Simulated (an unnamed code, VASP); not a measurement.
## AlTe2: VASP beside the unnamed code

```
CELL_PARAMETERS angstrom
4.43474 0.00000 0.00000
0.00000 4.43474 0.00000
0.00000 0.00000 3.04589
ATOMIC_POSITIONS crystal
Al 0.50000 0.50000 0.50000
Te 0.00000 0.50000 0.00000
Te 0.50000 0.00000 0.00000
```

Alike in both runs: task relaxation of cell and atoms; functional PBE; k mesh 4 × 4 × 6; occupations gaussian, width 0.1 eV; no spin polarisation.

```csv
,VASP,unnamed code
version,VASP 6.6.1,unnamed code
potentials or method,"VASP PAW PBE potentials, release 64 (Al, Te)","scalar-relativistic, plane waves, PAW"
plane-wave cutoff (eV),600,420
valence electrons in the cell,15,35
```

```csv
,VASP,unnamed code,unnamed code less VASP
"gap on the k mesh at the Fermi level, each at its own relaxed structure (eV)",none,none,-
relaxed volume (Å³/atom),28.86,28.90,+0.033
relaxed cell length with the largest relative difference (Å),4.709,4.713,+0.0047
energy change over the relaxation (meV/atom),-820,-817,+2.3
```

A gap of «none» marks a metal or a gap that the smearing closes. The two sets of potentials don't hold the same shells in valence.

Caveats: the volume moved by over 15 %. The runs have no spin-orbit coupling, so splittings on Te are missing.

Time and hardware:

- unnamed code: 27 s of wall time on 1 thread of an Intel Xeon Platinum 8375C (Ice Lake), started by `dft run input.yaml --threads 1 --pin off --max-ram 2048MiB --backend cpu --events-out ev --progress --plain --runs-dir out`.

Each time is that of a single run on a shared host, so it is rough. The unnamed code's time covers its whole relaxation, of 13 steps. The unnamed code was a development build. These times show the scale of the cost.
